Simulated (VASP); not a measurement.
A cell of NbC (rock salt) near equilibrium:

```
NbC
1.0
    0.00000     2.24131     2.24131
    2.24131     0.00000     2.24131
    2.24131     2.24131     0.00000
Nb C
1 1
Direct
  0.00000   0.00000   0.00000
  0.50000   0.50000   0.50000
```

These are PBE GGA, VASP's PBE PAW potentials (set 64) (plane waves; VASP) values and carry that method's errors.

| run | ΔE (meV/atom) | σxx | σyy | σzz | largest shear component, with its sign (GPa) |
|---|---|---|---|---|---|
| as it is | 0.0 | -0.09 | -0.09 | -0.09 | 0.00 |
| after one change | 55.0 | 28.30 | 28.30 | 7.56 | 0.00 |
Stress is in GPa, positive when the cell is compressed.

Q: Name the change that produced these shifts.
(A) biaxial strain of -3.0 % in the xy plane
(B) biaxial strain of +1.0 % in the xy plane
(C) isotropic strain of -1.5 %
(D) biaxial strain of +2.0 % in the xy plane

A: A, biaxial strain of -3.0 % in the xy plane

The compound is NbC in the rock salt structure. The electron count is odd and the run is not spin-polarised, which forces a metal.
